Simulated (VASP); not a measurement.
## TlPbCl3 (strained cubic perovskite): a PBE single-point calculation in VASP

INCAR

```
GGA = PE
NELM = 120
PREC = Accurate
NSW = 0
LASPH = .TRUE.
NBANDS = 32
ISMEAR = -1
LREAL = .FALSE.
LCHARG = .FALSE.
LWAVE = .FALSE.
ISIF = 2
SIGMA = 0.02
EDIFF = 1E-7
ENCUT = 520
IBRION = -1
```

KPOINTS

```
KPOINTS created by Atomic Simulation Environment
0
Gamma
4 4 4
0 0 0
```

KPOINTS_OPT

```
special points
5
Reciprocal
0.0000000000 0.0000000000 0.0000000000 1
0.0000000000 0.5000000000 0.0000000000 1
0.5000000000 0.5000000000 0.0000000000 1
0.5000000000 0.5000000000 0.5000000000 1
0.0000000000 0.0000000000 0.5000000000 1
```

POSCAR

```
Tl Pb Cl
 1.0000000000000000
     5.7381711168000002    0.0000000000000000    0.0000000000000000
     0.0000000000000000    5.7381711168000002    0.0000000000000000
     0.0000000000000000    0.0000000000000000    5.7381711168000002
 Tl  Pb  Cl
   1   1   3
Cartesian
  0.0000000000000000  0.0000000000000000  0.0000000000000000
  2.8690855584000001  2.8690855584000001  2.8690855584000001
  2.8690855584000001  2.8690855584000001  0.0000000000000000
  2.8690855584000001  0.0000000000000000  2.8690855584000001
  0.0000000000000000  2.8690855584000001  2.8690855584000001
```

VASP ran with the recommended PBE PAW datasets (48 valence electrons in the cell).

Command

```
mpirun -np 1 vasp_std
```

OSZICAR

```
N       E                     dE             d eps       ncg     rms          rms(c)
DAV:   1     0.415195126490E+03    0.41520E+03   -0.21459E+04   640   0.136E+03
DAV:   2     0.313695719741E+02   -0.38383E+03   -0.36195E+03   720   0.332E+02
DAV:   3    -0.165445889170E+02   -0.47914E+02   -0.47177E+02   832   0.117E+02
DAV:   4    -0.179301540444E+02   -0.13856E+01   -0.13841E+01   752   0.248E+01
DAV:   5    -0.179783424552E+02   -0.48188E-01   -0.48183E-01   904   0.437E+00    0.520E+00
DAV:   6    -0.166389115860E+02    0.13394E+01   -0.18454E+00   864   0.131E+01    0.335E+00
DAV:   7    -0.164988324057E+02    0.14008E+00   -0.91809E-01   808   0.417E+00    0.206E+00
DAV:   8    -0.164898068827E+02    0.90255E-02   -0.17335E-01   840   0.293E+00    0.495E-01
DAV:   9    -0.164785197530E+02    0.11287E-01   -0.44991E-02   888   0.141E+00    0.243E-01
DAV:  10    -0.164793495385E+02   -0.82979E-03   -0.55502E-03   856   0.413E-01    0.843E-02
DAV:  11    -0.164793557992E+02   -0.62607E-05   -0.67231E-04   808   0.153E-01    0.226E-02
DAV:  12    -0.164793650889E+02   -0.92898E-05   -0.10670E-04   808   0.582E-02    0.846E-03
DAV:  13    -0.164793672200E+02   -0.21311E-05   -0.56360E-06   944   0.153E-02    0.525E-03
DAV:  14    -0.164793681608E+02   -0.94081E-06   -0.19901E-06   808   0.801E-03    0.181E-03
DAV:  15    -0.164793680640E+02    0.96824E-07   -0.16312E-07   664   0.263E-03
   1 F= -.16479368E+02 E0= -.16479368E+02  d E =-.718384E-12
       N       E                     dE             ncg
DAV:   1     0.782754014768E+03   -0.37564E+04      320
DAV:   2    -0.106162278154E+04   -0.18444E+04      368
DAV:   3    -0.128438910970E+04   -0.22277E+03      408
DAV:   4    -0.129199343374E+04   -0.76043E+01      376
DAV:   5    -0.129226387084E+04   -0.27044E+00      472
DAV:   6    -0.129227197277E+04   -0.81019E-02      416
DAV:   7    -0.129227204771E+04   -0.74941E-04      464
DAV:   8    -0.129227204915E+04   -0.14447E-05      416
DAV:   9    -0.129227204916E+04   -0.13581E-07      280
```

From OUTCAR

```
k-points           NKPTS =     10   k-points in BZ     NKDIM =     10   number of bands    NBANDS=     32

   NELECT =      48.0000    total number of electrons

   dimension x,y,z NGX =    48 NGY =   48 NGZ =   48
   dimension x,y,z NGXF=    96 NGYF=   96 NGZF=   96

  energy-cutoff  :      520.00
  volume of cell :      188.94
      direct lattice vectors                 reciprocal lattice vectors
     5.738171117  0.000000000  0.000000000     0.174271554  0.000000000  0.000000000
     0.000000000  5.738171117  0.000000000     0.000000000  0.174271554  0.000000000
     0.000000000  0.000000000  5.738171117     0.000000000  0.000000000  0.174271554

 k-points in reciprocal lattice and weights: KPOINTS created by Atomic Simulation Env
   0.00000000  0.00000000  0.00000000       0.016
   0.25000000  0.00000000  0.00000000       0.094
   0.50000000  0.00000000  0.00000000       0.047
   0.25000000  0.25000000  0.00000000       0.188
   0.50000000  0.25000000  0.00000000       0.188
   0.50000000  0.50000000  0.00000000       0.047
   0.25000000  0.25000000  0.25000000       0.125
   0.50000000  0.25000000  0.25000000       0.188
   ...

 E-fermi :   1.7196

 k-point     1 :       0.0000    0.0000    0.0000
  band No.  band energies     occupation
      1     -15.2556      2.00000
      2     -15.2556      2.00000
      3     -15.0980      2.00000
      4     -15.0980      2.00000
      5     -15.0980      2.00000
      6     -13.2895      2.00000
      7     -12.6090      2.00000
      8     -12.6090      2.00000
      9     -10.2792      2.00000
     10     -10.2792      2.00000
     11     -10.2775      2.00000
     12     -10.2775      2.00000
     13     -10.2775      2.00000
     14      -5.2026      2.00000
     15      -4.0217      2.00000
     16      -2.7950      2.00000
     17      -2.7950      2.00000
     18      -2.7950      2.00000
     19      -0.8961      2.00000
     20      -0.8961      2.00000
     21      -0.8961      2.00000
     22      -0.8513      2.00000
     23      -0.8513      2.00000
     24      -0.8513      2.00000
     25       4.6545      0.00000
     26       4.6545      0.00000
     27       4.6545      0.00000
     28       7.3466      0.00000
     29       7.3569      0.00000
     30       7.3569      0.00000
     31       7.3569      0.00000
     32       7.4728      0.00000

 k-point     2 :       0.2500    0.0000    0.0000
  band No.  band energies     occupation
      1     -15.2556      2.00000
      2     -15.2208      2.00000
      3     -15.0985      2.00000
      4     -15.0985      2.00000
      5     -15.0980      2.00000
      6     -13.2225      2.00000
      7     -12.7310      2.00000
      8     -12.6079      2.00000
      9     -10.2803      2.00000
     10     -10.2782      2.00000
     11     -10.2782      2.00000
     12     -10.2782      2.00000
     13     -10.2775      2.00000
     14      -5.6638      2.00000
     15      -4.0783      2.00000
     16      -2.7341      2.00000
     17      -2.7341      2.00000
     18      -1.8199      2.00000
     19      -0.9556      2.00000
     20      -0.9556      2.00000
     21      -0.8844      2.00000
     22      -0.8527      2.00000
     23      -0.8527      2.00000
     24      -0.6822      2.00000
     25       3.8763      0.00000
     26       4.4815      0.00000
     27       4.4815      0.00000
     28       5.8511      0.00000
     29       6.9587      0.00000
     30       6.9587      0.00000
     31       7.9129      0.00000
     32       7.9258      0.00000

 k-point     3 :       0.5000    0.0000    0.0000
  band No.  band energies     occupation
      1     -15.2555      2.00000
      2     -15.1850      2.00000
      3     -15.0990      2.00000
      4     -15.0990      2.00000
      5     -15.0980      2.00000
      6     -13.0742      2.00000
      7     -12.9360      2.00000
      8     -12.6067      2.00000
      9     -10.2813      2.00000
     10     -10.2788      2.00000
     11     -10.2788      2.00000
     12     -10.2775      2.00000
     13     -10.2772      2.00000
     14      -5.9738      2.00000
     15      -4.1267      2.00000
     16      -2.6672      2.00000
     17      -2.6672      2.00000
     18      -1.0405      2.00000
     19      -1.0382      2.00000
     20      -1.0382      2.00000
     21      -0.9168      2.00000
     22      -0.8368      2.00000
     23      -0.8368      2.00000
     24      -0.1897      2.00000
     25       3.3321      0.00000
     26       4.3298      0.00000
     27       4.3298      0.00000
     28       4.4281      0.00000
     29       6.7565      0.00000
     30       6.7565      0.00000
     31       8.5000      0.00000
     32       8.6523      0.00000

 k-point     4 :       0.2500    0.2500    0.0000
  band No.  band energies     occupation
      1     -15.2387      2.00000
      2     -15.2017      2.00000
      3     -15.0990      2.00000
      4     -15.0985      2.00000
      5     -15.0985      2.00000
      6     -13.1656      2.00000
      7     -12.7705      2.00000
      8     -12.6761      2.00000
      9     -10.2801      2.00000
     10     -10.2782      2.00000
     11     -10.2782      2.00000
     12     -10.2781      2.00000
     13     -10.2775      2.00000
     14      -6.0516      2.00000
     15      -4.0992      2.00000
     16      -2.6763      2.00000
     17      -2.1246      2.00000
     18      -1.5152      2.00000
     19      -1.1011      2.00000
     20      -0.9423      2.00000
     21      -0.9414      2.00000
     22      -0.9181      2.00000
     23      -0.7006      2.00000
     24      -0.5490      2.00000
     25       3.7631      0.00000
     26       4.1898      0.00000
     27       4.3233      0.00000
     28       5.6723      0.00000
     29       5.7270      0.00000
     30       6.6853      0.00000
     31       8.3357      0.00000
     32       8.7389      0.00000

 k-point     5 :       0.5000    0.2500    0.0000
  band No.  band energies     occupation
      1     -15.2342      2.00000
      2     -15.1690      2.00000
      3     -15.0995      2.00000
      4     -15.0990      2.00000
      5     -15.0985      2.00000
      6     -13.0329      2.00000
      7     -12.9341      2.00000
      8     -12.6978      2.00000
      9     -10.2803      2.00000
     10     -10.2788      2.00000
     11     -10.2781      2.00000
     12     -10.2773      2.00000
     13     -10.2772      2.00000
     14      -6.3345      2.00000
     15      -4.1192      2.00000
     16      -2.6132      2.00000
     17      -1.8891      2.00000
     18      -1.2223      2.00000
     19      -1.1036      2.00000
     20      -1.0106      2.00000
     21      -0.9341      2.00000
     22      -0.9071      2.00000
     23      -0.6458      2.00000
     24       0.0076      2.00000
     25       3.5909      0.00000
     26       3.9341      0.00000
     27       4.1790      0.00000
     28       4.4234      0.00000
     29       5.5314      0.00000
     30       6.4986      0.00000
     31       8.9491      0.00000
     32       9.1471      0.00000

 k-point     6 :       0.5000    0.5000    0.0000
  band No.  band energies     occupation
      1     -15.2223      2.00000
      2     -15.1421      2.00000
      3     -15.1000      2.00000
      4     -15.0990      2.00000
      5     -15.0990      2.00000
      6     -12.9322      2.00000
      7     -12.9322      2.00000
      8     -12.8501      2.00000
      9     -10.2798      2.00000
     10     -10.2787      2.00000
     11     -10.2787      2.00000
     12     -10.2770      2.00000
     13     -10.2756      2.00000
     14      -6.6077      2.00000
     15      -4.1118      2.00000
     16      -2.5544      2.00000
     17      -1.2324      2.00000
     18      -1.2286      2.00000
     19      -1.2286      2.00000
     20      -1.0509      2.00000
     21      -0.9822      2.00000
     22      -0.9822      2.00000
     23      -0.4840      2.00000
     24       0.5548      2.00000
     25       3.6864      0.00000
     26       3.6864      0.00000
     27       4.0364      0.00000
     28       4.3071      0.00000
     29       4.3071      0.00000
     30       6.3106      0.00000
     31       8.9985      0.00000
     32       9.5851      0.00000

 ...

  Total       -0.6640312     -0.6640312     -0.6640312      0.0000000      0.0000000      0.0000000
  in kB       -5.6309098     -5.6309098     -5.6309098      0.0000000      0.0000000      0.0000000
  external PRESSURE =      -5.6309098 kB  Pullay stress =       0.0000000 kB

 POSITION                                       TOTAL-FORCE (eV/Angst)
 -----------------------------------------------------------------------------------
      0.00000      0.00000      0.00000         0.000000      0.000000      0.000000
      2.86909      2.86909      2.86909         0.000000      0.000000      0.000000
      2.86909      2.86909      0.00000         0.000000      0.000000      0.000000
      2.86909      0.00000      2.86909         0.000000      0.000000      0.000000
      0.00000      2.86909      2.86909         0.000000      0.000000      0.000000
 -----------------------------------------------------------------------------------
    total drift:                                0.000000     -0.000000     -0.000000

  FREE ENERGIE OF THE ION-ELECTRON SYSTEM (eV)
  ---------------------------------------------------
  free  energy   TOTEN  =       -16.4793680640 eV

  energy  without entropy=      -16.4793680640  energy(sigma->0) =      -16.47936806
```

The gap between bands v and c is 2.09 eV and the least direct gap is 2.29 eV. The pressure is -0.6 GPa.

Band v is the last that the valence electrons fill when counted band by band, and c is the next.

The run took about 76 s on one core of a shared host (Intel Xeon Platinum 8488C) and held 0.35 GiB at most.
